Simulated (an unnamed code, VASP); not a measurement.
# Cross-check of AlGa3O6 between VASP and the unnamed code, part 2 of 2

Aim: how closely do two programs agree when they are given the same cell, functional and k mesh? The cell is generated by rule, not measured, and may not be a known phase. The cell is taken from a series of runs on this material, whose earlier steps may have relaxed, scaled, displaced or heated it; both programs get it as it stands.

VASP 6.6.1 and the unnamed code.

So far: The structure; the unnamed code: relaxation of cell and atoms, LDA.

**3. VASP: relaxation of cell and atoms, LDA**

Level of this step: LDA; plane waves and PAW (O, Al, Ga_d); invented cell (VASP).

The same cell, functional (in two slightly different forms), mesh and smearing now go to VASP, with its own data sets.

Lines of VASP's logs that name or quote its potential files are left out.

INCAR reads:

```
SYSTEM = AlGa3O6
PREC = Accurate
ENCUT = 600
EDIFF = 1E-07
NELM = 120
ISMEAR = 0
SIGMA = 0.02
LREAL = .FALSE.
ALGO = Normal
GGA = CA
NBANDS = 49
LORBIT = 11
LWAVE = .FALSE.
LCHARG = .FALSE.
ISIF = 3
IBRION = 2
NSW = 80
EDIFFG = -0.005
LASPH = .TRUE.
GGA_COMPAT = .FALSE.
NELMIN = 4
EFERMI = MIDGAP
KPAR = 2
```

POSCAR reads:

```
AlGa3O6
1.0
    6.0459300000     -1.5033600000      0.0000000000
    6.0459300000      1.5033600000      0.0000000000
   -1.3721300000      0.0000000000      5.5737100000
O Al Ga
6 1 3
Direct
    0.1644999848      0.1644999848      0.1097999358
    0.8355000152      0.8355000152      0.8902000642
    0.1733000134      0.1733000134      0.5631999153
    0.8266999866      0.8266999866      0.4368000847
    0.4959000155      0.4959000155      0.2566000025
    0.5040999845      0.5040999845      0.7433999975
    0.0905000146      0.0905000146      0.7946000061
    0.9094999854      0.9094999854      0.2053999939
    0.6586599713      0.6586599713      0.3140199257
    0.3413400287      0.3413400287      0.6859800743
```

KPOINTS reads:

```
Automatic mesh
0
Gamma
8 8 4
0 0 0
```

Potentials, in the order of the species: O, Al and Ga_d (LDA family, release 64).

Command:

```console
$ mpirun -np 2 vasp_std
```

Numbers of over 12 decimals in the logs are rounded to 6 here.

Output:

```text
[banner, memory and clock lines left out]
running    2 mpi-ranks, on    1 nodes
 distrk:  each k-point on    1 cores,    2 groups
 distr:  one band on    1 cores,    1 groups

 POSCAR found type information on POSCAR O AlGa
 POSCAR found :  3 types and      10 ions
 LDA part: xc-table for (Slater(with rela. corr.)+CA(PZ))
 , standard interpolation
 POSCAR, INCAR and KPOINTS ok, starting setup
 FFT: planning ... GRIDC
 FFT: planning ... GRID_SOFT
 FFT: planning ... GRID
 WAVECAR not read
 entering main loop
       N       E                     dE             d eps       ncg     rms          rms(c)
DAV:   1     0.103801220799E+04    0.10380E+04   -0.39456E+04  9093   0.296E+03
DAV:   2     0.135079692063E+03   -0.90293E+03   -0.84294E+03  7980   0.789E+02
DAV:   3    -0.663321182892E+02   -0.20141E+03   -0.19516E+03  8874   0.249E+02
DAV:   4    -0.803798838862E+02   -0.14048E+02   -0.13901E+02  9485   0.726E+01
DAV:   5    -0.808570617042E+02   -0.47718E+00   -0.47632E+00  9926   0.133E+01    0.175E+01
DAV:   6    -0.716740581658E+02    0.91830E+01   -0.32058E+01 13822   0.630E+01    0.514E+00
DAV:   7    -0.716998345341E+02   -0.25776E-01   -0.29908E+00  8714   0.974E+00    0.341E+00
DAV:   8    -0.715773356224E+02    0.12250E+00   -0.46656E-01 10982   0.511E+00    0.945E-01
DAV:   9    -0.715540861177E+02    0.23250E-01   -0.95038E-02 12340   0.378E+00    0.190E-01
DAV:  10    -0.715550859760E+02   -0.99986E-03   -0.13432E-02  9416   0.776E-01    0.144E-01
DAV:  11    -0.715549772876E+02    0.10869E-03   -0.13897E-03 10320   0.515E-01    0.608E-02
DAV:  12    -0.715549669537E+02    0.10334E-04   -0.26877E-04 10776   0.261E-01    0.188E-02
DAV:  13    -0.715549718296E+02   -0.48759E-05   -0.69635E-05  9840   0.754E-02    0.955E-03
DAV:  14    -0.715549718413E+02   -0.11756E-07   -0.72486E-06 10790   0.593E-02    0.504E-03
DAV:  15    -0.715549716456E+02    0.19571E-06   -0.28555E-06 12792   0.186E-02    0.159E-03
DAV:  16    -0.715549716529E+02   -0.72287E-08   -0.51646E-07  8152   0.640E-03
   1 F= -.71554972E+02 E0= -.71554972E+02  d E =-.715550E+02
[... from here on, the cycles between the ionic steps are left out ...]
   2 F= -.71647359E+02 E0= -.71647359E+02  d E =-.923875E-01
   3 F= -.71672886E+02 E0= -.71672886E+02  d E =-.117914E+00
  11 F= -.71679091E+02 E0= -.71679091E+02  d E =-.150776E-03
  12 F= -.71679169E+02 E0= -.71679169E+02  d E =-.786747E-04
  13 F= -.71679189E+02 E0= -.71679189E+02  d E =-.979118E-04
  14 F= -.71679226E+02 E0= -.71679226E+02  d E =-.374164E-04
  15 F= -.71679227E+02 E0= -.71679227E+02  d E =-.378868E-04
  16 F= -.71679238E+02 E0= -.71679238E+02  d E =-.117583E-04
  17 F= -.71679239E+02 E0= -.71679239E+02  d E =-.119532E-04
  18 F= -.71679246E+02 E0= -.71679246E+02  d E =-.712694E-05
  19 F= -.71679246E+02 E0= -.71679246E+02  d E =-.714420E-05
  20 F= -.71679250E+02 E0= -.71679250E+02  d E =-.426620E-05
  21 F= -.71679250E+02 E0= -.71679250E+02  d E =-.424972E-05
 curvature:  -0.72 expect dE=-0.370E-05 dE for cont linesearch -0.405E-08
 trial: gam= 0.67457 g(F)=  0.445E-05 g(S)=  0.669E-06 ort = 0.272E-06 (trialstep = 0.101E+01)
 search vector abs. value=  0.115E-04
 bond charge predicted
       N       E                     dE             d eps       ncg     rms          rms(c)
DAV:   1    -0.716792473387E+02    0.26191E-05   -0.21642E-03  7833   0.256E-01    0.111E-02
DAV:   2    -0.716792526274E+02   -0.52887E-05   -0.77658E-05  9606   0.651E-02    0.529E-03
DAV:   3    -0.716792523088E+02    0.31861E-06   -0.44513E-06 11094   0.148E-02    0.242E-03
DAV:   4    -0.716792521545E+02    0.15429E-06   -0.28781E-07  7704   0.102E-02    0.913E-04
DAV:   5    -0.716792521503E+02    0.41837E-08   -0.24468E-07  6422   0.411E-03
  22 F= -.71679252E+02 E0= -.71679252E+02  d E =-.219294E-05
 trial-energy change:   -0.000002  1 .order   -0.000003   -0.000005    0.000000
 step:   0.9976(harm=  1.0022)  dis= 0.00033  next Energy=   -71.679252 (dE=-0.219E-05)
 reached required accuracy - stopping structural energy minimisation
```

From OUTCAR (step 3):

```text
ion  position               nearest neighbor table
   1  0.164  0.164  0.110-   7 1.82   9 1.92   9 1.92
   2  0.836  0.836  0.890-   8 1.82  10 1.92  10 1.92
   3  0.173  0.173  0.563-   7 1.84  10 1.99   9 2.05   9 2.05
   4  0.827  0.827  0.437-   8 1.84   9 1.99  10 2.05  10 2.05
   5  0.496  0.496  0.257-   8 1.81   8 1.81   9 1.92
   6  0.504  0.504  0.743-   7 1.81   7 1.81  10 1.92
   7  0.091  0.091  0.795-   6 1.81   6 1.81   1 1.82   3 1.84
   8  0.909  0.909  0.205-   5 1.81   5 1.81   2 1.82   4 1.84
   9  0.659  0.659  0.314-   5 1.92   1 1.92   1 1.92   4 1.99   3 2.05   3 2.05
  10  0.341  0.341  0.686-   6 1.92   2 1.92   2 1.92   3 1.99   4 2.05   4 2.05

  LATTYP: Found a base centered monoclinic cell.
 ALAT       =    12.0918600000
 B/A-ratio  =     0.2486565342
 C/A-ratio  =     0.4747094779
 COS(beta)  =    -0.2390420181

 Subroutine GETGRP returns: Found  2 space group operations
 (whereof  2 operations were pure point group operations)

The static configuration has the point symmetry C_1h.

 Found     78 irreducible k-points:

   k-points           NKPTS =     78   k-points in BZ     NKDIM =     78   number of bands    NBANDS=     49

   dimension x,y,z NGX =    50 NGY =   50 NGZ =   48
   dimension x,y,z NGXF=   100 NGYF=  100 NGZF=   96

   ENCUT  =  600.0 eV  44.10 Ry    6.64 a.u.  12.44 12.44 11.46*2*pi/ulx,y,z

   NELECT =      78.0000    total number of electrons

 k-points in reciprocal lattice and weights: Automatic mesh
   0.00000000  0.00000000  0.00000000       0.004
   0.12500000  0.00000000  0.00000000       0.016
   0.25000000  0.00000000  0.00000000       0.016
   0.37500000 -0.00000000  0.00000000       0.016
   0.50000000  0.00000000  0.00000000       0.008
   0.12500000  0.12500000  0.00000000       0.008
   0.25000000  0.12500000  0.00000000       0.016
   0.37500000  0.12500000  0.00000000       0.016
   0.50000000  0.12500000  0.00000000       0.016
[...]
-0.37500000  0.37500000  0.50000000       0.008
   0.50000000  0.50000000  0.50000000       0.004

 average (electrostatic) potential at core
       1 -70.1493       2 -70.4811       3 -70.5329       4 -71.0028       5 -70.7330
       6 -70.3945       7 -71.6462       8 -65.1754       9 -64.9241      10 -65.0248

 E-fermi :   5.5264

 k-point     1 :       0.0000    0.0000    0.0000
  band No.  band energies     occupation
    ...
     35       3.2771      2.00000
     36       3.4382      2.00000
     37       3.5763      2.00000
     38       3.7241      2.00000
     39       3.9418      2.00000
     40       7.0049      0.00000
     41      10.2914      0.00000
     42      10.7245      0.00000
     43      11.4958      0.00000
     44      11.9406      0.00000
    ...

 k-point     2 :       0.1250    0.0000    0.0000
  band No.  band energies     occupation
    ...
     35       2.9402      2.00000
     36       3.1335      2.00000
     37       3.4880      2.00000
     38       3.6528      2.00000
     39       3.9481      2.00000
     40       7.7916      0.00000
     41      10.6274      0.00000
     42      11.1397      0.00000
     43      11.7540      0.00000
     44      12.3368      0.00000
    ...

 k-point     3 :       0.2500    0.0000    0.0000
  band No.  band energies     occupation
    ...
     35       2.7957      2.00000
     36       2.9046      2.00000
     37       3.2596      2.00000
     38       3.5158      2.00000
     39       3.9349      2.00000
     40       9.2089      0.00000
     41      10.8833      0.00000
     42      11.2993      0.00000
     43      12.1502      0.00000
     44      12.6196      0.00000
    ...

  Total       -0.0135106     -0.0144060     -0.0100309      0.0000000      0.0000000     -0.0013141
  in kB       -0.2151756     -0.2294357     -0.1597565      0.0000000      0.0000000     -0.0209281
  external PRESSURE =      -0.2014560 kB  Pullay stress =       0.0000000 kB

  energy-cutoff  :      600.00
  volume of cell :      100.60
      direct lattice vectors                 reciprocal lattice vectors
     6.034137110 -1.499377093  0.012513948     0.082819915 -0.333471815  0.020239417
     6.034137110  1.499377093  0.012513948     0.082819915  0.333471815  0.020239417
    -1.357937676  0.000000000  5.556695801    -0.000373029  0.000000000  0.179871903

 POSITION                                       TOTAL-FORCE (eV/Angst)
 -----------------------------------------------------------------------------------
      1.81609      0.00000      0.56394        -0.000179      0.000000      0.001834
      8.86221      0.00000      4.96533         0.000321      0.000000     -0.001431
      1.29352      0.00000      3.15808        -0.000265      0.000000      0.000987
      9.38058      0.00000      2.45511        -0.000001      0.000000     -0.001535
      5.63736      0.00000      1.45089        -0.001169      0.000000     -0.002027
      5.13044      0.00000      4.17208         0.000005      0.000000      0.001014
      0.01061      0.00000      4.41284        -0.001115      0.000000      0.000683
     10.69677      0.00000      1.15667        -0.000056      0.000000      0.002183
      7.51980      0.00000      1.75847        -0.000558      0.000000     -0.000269
      3.20430      0.00000      3.81520         0.003018      0.000000     -0.001439
 -----------------------------------------------------------------------------------
    total drift:                               -0.000592     -0.000000     -0.000215

  FREE ENERGIE OF THE ION-ELECTRON SYSTEM (eV)
  ---------------------------------------------------
  free  energy   TOTEN  =       -71.6792521503 eV

  energy  without entropy=      -71.6792521503  energy(sigma->0) =      -71.67925215

 reached required accuracy - stopping structural energy minimisation

 total charge
# of ion       s       p       d       tot
------------------------------------------
    1        1.536   3.545   0.000   5.081
    2        1.539   3.519   0.000   5.058
    3        1.540   3.535   0.000   5.075
    4        1.543   3.513   0.000   5.056
    5        1.535   3.555   0.000   5.090
    6        1.533   3.598   0.000   5.131
    7        0.357   0.453   0.000   0.810
    8        0.750   0.931  10.309  11.990
    9        0.671   0.762  10.276  11.708
   10        0.671   0.762  10.275  11.708
--------------------------------------------------
tot         11.676  24.171  30.860  66.707

[... 3 further parts left out ...]
```

CONTCAR:

```
AlGa3O6
   1.00000000000000
     6.0341371097322964   -1.4993770934765263    0.0125139481213759
     6.0341371097322964    1.4993770934765263    0.0125139481213759
    -1.3579376763145132    0.0000000000000000    5.5566958005631299
  O               Al              Ga
     6     1     3
Direct
     0.1618226437777772    0.1618226437777772    0.1007598262765520
     0.8344630968835030    0.8344630968835030    0.8898183585324738
     0.1710473599531569    0.1710473599531569    0.5675678301976336
     0.8265886074738512    0.8265886074738512    0.4381053248597193
     0.4962505741446969    0.4962505741446969    0.2588712568552293
     0.5093429620174437    0.5093429620174437    0.7485268401699910
     0.0901918675474056    0.0901918675474056    0.7937418644943925
     0.9093158808612268    0.9093158808612268    0.2040629880583343
     0.6583793793470014    0.6583793793470014    0.3134941928640129
     0.3425976279939371    0.3425976279939371    0.6850515176916611
```

**4. Comparison**

Known differences besides the potentials themselves: the two LDA forms differ slightly; the cutoff is 420 eV in the unnamed code and 600 eV in VASP; VASP's log shows a relativistic correction to its local exchange, the unnamed code's none; the unnamed code adds a Pulay correction to the stress that steers its cell, VASP none. Total energies have different zeros and are not compared.

Compared:

| quantity | unnamed code | VASP | difference |
| --- | --- | --- | --- |
| volume (Å³) | 100.03 | 100.60 | -0.57 % |
| edge a after relaxation, in the typed setting (Å) | 6.210 | 6.218 | -0.13 % |
| edge c after relaxation, in the typed setting (Å) | 5.708 | 5.720 | -0.21 % |

**5. Results**

```json
{
  "difference in volume (relaxation of cell and atoms, LDA)": "-0.57 %"
}
```

**Reading.** The difference in volume is -0.57 % (relaxation of cell and atoms, LDA), within the 1.2 % picked in this series as the mark of a large difference, as far as the stopping tolerances let one tell. Such differences can come from data sets, numerical settings and the points named under the comparisons, not from the functional's error against experiment.

[Lines on the potential files, build, host, timing and source positions are cut from VASP's logs without a mark.]

[Logs are printed without paths, hosts, clocks, repeated set-up lines and the standing remarks that a program may print on its own settings, such as how far it seeks lower states.]

[Hosts, paths, dates, database ids (printed as entryN), source tags and the programs' standing remarks are cut or masked in the printed files.]

[VASP runs that did not converge can be left out without a line of their own.]
